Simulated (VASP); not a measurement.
# Be3V (Pm-3m) in VASP: further runs

Aim: see how the results for Be3V move with the level of theory and the settings. Levels: PBE+D3(BJ)+U, PBE+D2+U, revPBE+D3(BJ)+U. Tasks: atomic charges, relaxation of the atoms, equation of state.

Everything below comes from runs of VASP 6.6.1. Logs are shortened: lines on timing, memory, paths and dates and some standing lists are left out, and cuts for length are marked.

## (1) Starting point

It takes space group Pm-3m (No. 221, cubic). The conventional cell has a = 3.333 Å, b = 3.333 Å, c = 3.333 Å, α = 90.00°, β = 90.00°, γ = 90.00°. Be (site symmetry 4/mmm) has 8 Be at 2.36 Å and 4 V at 2.36 Å as nearest neighbours. Around V (site symmetry m-3m) lie 12 Be at 2.36 Å.

The cell was built by a generator and needn't be a form met in nature.

## (2) Atomic charges, PBE+D3(BJ)+U, collinear spin, ferromagnetic start

INCAR

```
  ALGO = Normal
  EDIFF = 1E-6
  ENCUT = 520
  GGA = PE
  ISIF = 2
  ISMEAR = -1
  ISPIN = 2
  IVDW = 12
  LASPH = True
  LCHARG = False
  LDAU = True
  LDAUJ = 0 0
  LDAUL = -1 2
  LDAUPRINT = 1
  LDAUTYPE = 2
  LDAUU = 0 6.2
  LMAXMIX = 4
  LORBIT = 11
  LREAL = False
  LWAVE = False
  MAGMOM = 0 0 0 2
  NELM = 150
  PREC = Accurate
  SIGMA = 0.02
```

Be3V.cif

```cif
data_Be3V
_cell_length_a 3.33339288
_cell_length_b 3.33339288
_cell_length_c 3.33339288
_cell_angle_alpha 90.00000000
_cell_angle_beta 90.00000000
_cell_angle_gamma 90.00000000
_space_group_name_H-M_alt 'Pm-3m'
_space_group_name_Hall '-P 4 2 3'
_space_group_IT_number 221
loop_
_space_group_symop_operation_xyz
'x,y,z'
'-x,-y,-z'
'-y,x,z'
'y,-x,-z'
'-x,-y,z'
'x,y,-z'
'y,-x,z'
'-y,x,-z'
'x,-y,-z'
'-x,y,z'
'-y,-x,-z'
'y,x,z'
'-x,y,-z'
'x,-y,z'
'y,x,-z'
'-y,-x,z'
'z,x,y'
'-z,-x,-y'
'z,-y,x'
'-z,y,-x'
'z,-x,-y'
'-z,x,y'
'z,y,-x'
'-z,-y,x'
'-z,x,-y'
'z,-x,y'
'-z,-y,-x'
'z,y,x'
'-z,-x,y'
'z,x,-y'
'-z,y,x'
'z,-y,-x'
'y,z,x'
'-y,-z,-x'
'x,z,-y'
'-x,-z,y'
'-y,z,-x'
'y,-z,x'
'-x,z,y'
'x,-z,-y'
'-y,-z,x'
'y,z,-x'
'-x,-z,-y'
'x,z,y'
'y,-z,-x'
'-y,z,x'
'x,-z,y'
'-x,z,-y'
loop_
_atom_site_label
_atom_site_type_symbol
_atom_site_symmetry_multiplicity
_atom_site_Wyckoff_symbol
_atom_site_fract_x
_atom_site_fract_y
_atom_site_fract_z
_atom_site_occupancy
Be1 Be 3 c 0.0000000000 0.5000000000 0.5000000000 1
V1 V 1 a 0.0000000000 0.0000000000 0.0000000000 1
```

KPOINTS

```
k-points
0
Gamma
  8 8 8
```

POSCAR

```
Be V 
 1.0000000000000000
     3.3333928799999999    0.0000000000000000    0.0000000000000000
     0.0000000000000000    3.3333928799999999    0.0000000000000000
     0.0000000000000000    0.0000000000000000    3.3333928799999999
 Be  V  
   3   1
Cartesian
  0.0000000000000000  1.6666964399999997  1.6666964399999997
  1.6666964399999999  0.0000000000000000  1.6666964399999997
  1.6666964399999997  1.6666964399999999  0.0000000000000000
  0.0000000000000000  0.0000000000000000  0.0000000000000000
```

Potentials or basis: VASP PAW PBE potentials, release 64 (Be, V_sv).

On the command line:

```sh
ase convert -i cif -o vasp Be3V.cif POSCAR
cat potpaw_PBE.64/Be/POTCAR potpaw_PBE.64/V_sv/POTCAR > POTCAR
mpirun -np 1 vasp_std > vasp.out
```

OUTCAR:

```text
EDIFF = 1E-6
   ENCUT = 520
   GGA = PE
   ISIF = 2
   ISMEAR = -1
   ISPIN = 2
   IVDW = 12
   LASPH = True
   LORBIT = 11
   LREAL = False
   NELM = 150
   PREC = Accurate
 IVDW          = 12

 ion  position               nearest neighbor table
   1  0.000  0.500  0.500-   2 2.36   3 2.36   4 2.36   3 2.36   4 2.36   2 2.36   4 2.36   4 2.36
                             2 2.36   3 2.36   3 2.36   2 2.36
   2  0.500  0.000  0.500-   1 2.36   3 2.36   4 2.36   3 2.36   4 2.36   1 2.36   3 2.36   3 2.36
                             1 2.36   4 2.36   4 2.36   1 2.36
   3  0.500  0.500  0.000-   1 2.36   2 2.36   4 2.36   1 2.36   2 2.36   2 2.36   4 2.36   2 2.36
                             1 2.36   4 2.36   1 2.36   4 2.36
   4  0.000  0.000  0.000-   1 2.36   2 2.36   3 2.36   1 2.36   2 2.36   1 2.36   3 2.36   1 2.36
                             2 2.36   3 2.36   2 2.36   3 2.36

  LATTYP: Found a simple cubic cell.
 ALAT       =     3.3333928800

  Lattice vectors:

 A1 = (   3.3333928800,   0.0000000000,   0.0000000000)
 A2 = (   0.0000000000,   3.3333928800,   0.0000000000)
 A3 = (   0.0000000000,   0.0000000000,   3.3333928800)

Analysis of symmetry for initial positions (statically):
=====================================================================
 Subroutine PRICEL returns:
 Original cell was already a primitive cell.

 Routine SETGRP: Setting up the symmetry group for a
 simple cubic supercell.

 Subroutine GETGRP returns: Found 48 space group operations
 (whereof 48 operations were pure point group operations)
 out of a pool of 48 trial point group operations.

The static configuration has the point symmetry O_h .

Analysis of symmetry for dynamics (positions and initial velocities):
=====================================================================
 Subroutine PRICEL returns:
 Original cell was already a primitive cell.

 Routine SETGRP: Setting up the symmetry group for a
 simple cubic supercell.

 Subroutine GETGRP returns: Found 48 space group operations
 (whereof 48 operations were pure point group operations)
 out of a pool of 48 trial point group operations.

The dynamic configuration has the point symmetry O_h .

Analysis of structural, dynamic, and magnetic symmetry:
=====================================================================
 Subroutine PRICEL returns:
 Original cell was already a primitive cell.

 Routine SETGRP: Setting up the symmetry group for a
 simple cubic supercell.

 Subroutine GETGRP returns: Found 48 space group operations
 (whereof 48 operations were pure point group operations)
 out of a pool of 48 trial point group operations.

The overall configuration has the point symmetry O_h .

 Subroutine INISYM returns: Found 48 space group operations
 (whereof 48 operations are pure point group operations),
 and found     1 'primitive' translations

----------------------------------------------------------------------------------------

                                     Primitive cell

  volume of cell :      37.0390

  direct lattice vectors                    reciprocal lattice vectors
     3.333392880  0.000000000  0.000000000     0.299994641  0.000000000  0.000000000
     0.000000000  3.333392880  0.000000000     0.000000000  0.299994641  0.000000000
     0.000000000  0.000000000  3.333392880     0.000000000  0.000000000  0.299994641

  length of vectors
     3.333392880  3.333392880  3.333392880     0.299994641  0.299994641  0.299994641

  position of ions in fractional coordinates (direct lattice)
[... 109 lines left out ...]
   angular momentum for each species LDAUL =    -1    2
   U (eV)           for each species LDAUU =   0.0  6.2
   J (eV)           for each species LDAUJ =   0.0  0.0
   GGA     = PE    functional components
   LHFCALC =     F    Hartree Fock is set to
   AEXX    =    0.0000 exact exchange contribution
   IVDW    =    12    specifies the selected vdW correction
   LEPSILON=     F    determine dielectric tensor
   LRPA    =     F    only Hartree local field effects (RPA)
 spin polarized calculation
  energy-cutoff  :      520.00
  volume of cell :       37.04
 maximum number of plane-waves:      1021
 NGX is ok and might be reduce to    28
   NGX = 13   NGY = 13   NGZ = 13

 number of electron      18.9999993 magnetization       0.0607161

 Free energy of the ion-electron system (eV)
  ---------------------------------------------------
  ext. energy  EPLUGINS =         0.00000000
  ---------------------------------------------------
  free energy    TOTEN  =       -19.39552476 eV

  energy without entropy =      -19.39446051  energy(sigma->0) =      -19.39499264

atom =   4  type =  2  l = 2

 onsite density matrix

spin component  1

  0.6643  0.0000 -0.0000 -0.0000  0.0000
  0.0000  0.6643  0.0000 -0.0000  0.0000
 -0.0000  0.0000  0.1830 -0.0000  0.0000
 -0.0000 -0.0000 -0.0000  0.6643  0.0000
  0.0000  0.0000  0.0000  0.0000  0.1830

spin component  2

  0.1378 -0.0000  0.0000  0.0000  0.0000
 -0.0000  0.1378 -0.0000  0.0000 -0.0000
  0.0000 -0.0000  0.1569 -0.0000  0.0000
  0.0000  0.0000 -0.0000  0.1378  0.0000
  0.0000 -0.0000  0.0000  0.0000  0.1569

 occupancies and eigenvectors

  o =  0.1378  v =  0.0000  0.0000  0.0000  0.0000  0.0000  1.0000  0.0000  0.0000  0.0000  0.0000      0.0000  0.0000  0.0000  0.0000  0.0000  0.0000  0.0000  0.0000  0.0000  0.0000
  o =  0.1378  v =  0.0000  0.0000  0.0000  0.0000  0.0000  0.0000 -0.0024  0.0000  1.0000  0.0000      0.0000  0.0000  0.0000  0.0000  0.0000  0.0000  0.0000  0.0000  0.0000  0.0000
  o =  0.1378  v =  0.0000  0.0000  0.0000  0.0000  0.0000  0.0000  1.0000  0.0000  0.0024 -0.0000      0.0000  0.0000  0.0000  0.0000  0.0000  0.0000  0.0000  0.0000  0.0000  0.0000
  o =  0.1569  v =  0.0000  0.0000  0.0000  0.0000  0.0000  0.0000  0.0000 -0.9894  0.0000  0.1449      0.0000  0.0000  0.0000  0.0000  0.0000  0.0000  0.0000  0.0000  0.0000  0.0000
  o =  0.1569  v =  0.0000  0.0000  0.0000  0.0000  0.0000  0.0000 -0.0000 -0.1449  0.0000 -0.9894      0.0000  0.0000  0.0000  0.0000  0.0000  0.0000  0.0000  0.0000  0.0000  0.0000
  o =  0.1830  v =  0.0000  0.0000  0.9951 -0.0000 -0.0986  0.0000  0.0000  0.0000  0.0000  0.0000      0.0000  0.0000  0.0000  0.0000  0.0000  0.0000  0.0000  0.0000  0.0000  0.0000
  o =  0.1830  v =  0.0000  0.0000  0.0986  0.0000  0.9951  0.0000  0.0000  0.0000  0.0000  0.0000      0.0000  0.0000  0.0000  0.0000  0.0000  0.0000  0.0000  0.0000  0.0000  0.0000
  o =  0.6643  v =  1.0000  0.0000  0.0000  0.0000  0.0000  0.0000  0.0000  0.0000  0.0000  0.0000      0.0000  0.0000  0.0000  0.0000  0.0000  0.0000  0.0000  0.0000  0.0000  0.0000
  o =  0.6643  v =  0.0000 -0.0191 -0.0000 -0.9998  0.0000  0.0000  0.0000  0.0000  0.0000  0.0000      0.0000  0.0000  0.0000  0.0000  0.0000  0.0000  0.0000  0.0000  0.0000  0.0000
  o =  0.6643  v =  0.0000 -0.9998 -0.0000  0.0191  0.0000  0.0000  0.0000  0.0000  0.0000  0.0000      0.0000  0.0000  0.0000  0.0000  0.0000  0.0000  0.0000  0.0000  0.0000  0.0000

 number of electron      18.9999993 magnetization       1.3281947

 Free energy of the ion-electron system (eV)
  ---------------------------------------------------
  ext. energy  EPLUGINS =         0.00000000
  ---------------------------------------------------
  free energy    TOTEN  =       -14.68491858 eV

  energy without entropy =      -14.68317050  energy(sigma->0) =      -14.68404454

 E-fermi :   7.7318     XC(G=0): -11.4278

 val. band max:        7.7271266119   @ k =   0.3750   0.3750   0.2500
 cond. band min:       7.7537371993   @ k =   0.5000   0.3750   0.3750
 fundamental gap:      0.0266105873
 Fermi energy:         7.7318187843

 spin component 1

 k-point     1 :       0.0000    0.0000    0.0000
  band No.  band energies     occupation
      1     -57.1755      1.00000
      2     -31.0245      1.00000
      3     -31.0245      1.00000
      4     -31.0245      1.00000
      5      -1.7108      1.00000
      6       6.4856      1.00000
      7       6.4856      1.00000
      8       6.4859      1.00000
      9       6.6697      1.00000
     10       6.6699      1.00000
     11       7.4973      0.99999
     12       7.4973      0.99999
[... 793 lines left out ...]
      3     -29.5359      1.00000
      4     -29.4849      1.00000
      5       1.9703      1.00000
      6       2.9342      1.00000
      7       4.8002      1.00000
      8       5.2158      1.00000
      9       7.9709      0.00001
     10       8.4667      0.00000
     11      10.5999      0.00000
     12      11.3880      0.00000
     13      11.7427      0.00000
     14      14.0720      0.00000

 [... further k-points ...]

------------------------ aborting loop because EDIFF is reached ----------------------------------------

 Edisp (eV)   -1.76334

 E8    (eV) :    -0.6935

  FORCE on cell =-STRESS in cart. coord.  units (eV):
  Direction    XX          YY          ZZ          XY          YZ          ZX
  --------------------------------------------------------------------------------------
  -------------------------------------------------------------------------------------
  Total       2.21337     2.21337     2.21337     0.00000    -0.00000     0.00000
  in kB      95.74240    95.74240    95.74240     0.00000    -0.00000     0.00000
  external pressure =       95.74 kB  Pullay stress =        0.00 kB

 VOLUME and BASIS-vectors are now :
 -----------------------------------------------------------------------------
  energy-cutoff  :      520.00
  volume of cell :       37.04
      direct lattice vectors                 reciprocal lattice vectors
     3.333392880  0.000000000  0.000000000     0.299994641  0.000000000  0.000000000
     0.000000000  3.333392880  0.000000000     0.000000000  0.299994641  0.000000000
     0.000000000  0.000000000  3.333392880     0.000000000  0.000000000  0.299994641

 POSITION                                       TOTAL-FORCE (eV/Angst)
 -----------------------------------------------------------------------------------
      0.00000      1.66670      1.66670         0.000000      0.000000      0.000000
      1.66670      0.00000      1.66670         0.000000      0.000000      0.000000
      1.66670      1.66670      0.00000         0.000000      0.000000      0.000000
      0.00000      0.00000      0.00000         0.000000      0.000000      0.000000
 -----------------------------------------------------------------------------------
    total drift:                               -0.000000     -0.000000     -0.000000

  FREE ENERGIE OF THE ION-ELECTRON SYSTEM (eV)
  ---------------------------------------------------
  free  energy   TOTEN  =       -16.4482574356 eV

  energy  without entropy=      -16.4465093556  energy(sigma->0) =      -16.44738340

 total charge

# of ion       s       p       d       tot
------------------------------------------
    1        0.463   0.723   0.000   1.185
    2        0.463   0.723   0.000   1.185
    3        0.463   0.723   0.000   1.185
    4        2.290   6.298   3.056  11.644
--------------------------------------------------
tot          3.678   8.466   3.056  15.200

 magnetization (x)

# of ion       s       p       d       tot
------------------------------------------
    1       -0.025  -0.055   0.000  -0.080
    2       -0.025  -0.055   0.000  -0.080
    3       -0.025  -0.055   0.000  -0.080
    4        0.011   0.003   1.623   1.637
--------------------------------------------------
tot         -0.064  -0.162   1.623   1.397
```

Run time: 38 s. Hardware: 1 thread of Intel Xeon Platinum 8488C (Sapphire Rapids), shared host; peak memory 0.19 GiB.

What came out:

- Free energy: -16.4483 eV
- Pressure: 9.6 GPa
- Band gap on the k mesh: none (metal or under the smearing width)
- Net moment: 1.33 μB per cell
- Site moments: Be -0.08; V +1.64 μB
- Valence electrons inside the program's atomic spheres: Be 1.19; V 11.64
- Dispersion energy per atom: -0.441 eV

Levels at points of the mesh, in eV from the Fermi level:
Spin up:
```csv
k point,band 8,band 9,band 10,band 11,band 12,band 13
"(0.00, 0.00, 0.00)",-1.25,-1.06,-1.06,-0.23,-0.23,-0.23
"(0.50, 0.00, 0.00)",-2.98,-1.21,-1.15,2.59,3.95,3.95
"(0.50, 0.50, 0.00)",-3.53,-2.45,-2.45,0.69,2.67,3.04
"(0.50, 0.50, 0.50)",-3.41,-2.19,-2.19,-2.19,2.85,2.85
```
Spin down:
```csv
k point,band 6,band 7,band 8,band 9,band 10,band 11,band 12,band 13
"(0.00, 0.00, 0.00)",-0.56,-0.56,-0.36,-0.36,-0.36,3.45,3.45,3.45
"(0.50, 0.00, 0.00)",-6.65,-0.72,-0.45,-0.45,3.52,3.64,4.02,4.02
"(0.50, 0.50, 0.00)",-4.13,-3.56,-3.56,0.95,0.95,3.64,3.96,4.05
"(0.50, 0.50, 0.50)",-2.14,-2.14,-2.14,-1.76,-1.76,-1.76,3.85,3.85
```

Eigenvalues of the final occupation matrices:
```tsv
site	spin	trace	eigenvalues
site 4 d	1	2.36	0.18 0.18 0.66 0.66 0.66
site 4 d	2	0.73	0.14 0.14 0.14 0.16 0.16
```

Caveat: pairwise dispersion overbinds metals, which lowers pressure and volume; the U is typed as a test and isn't derived for this compound.

[end of part 1 of 2]
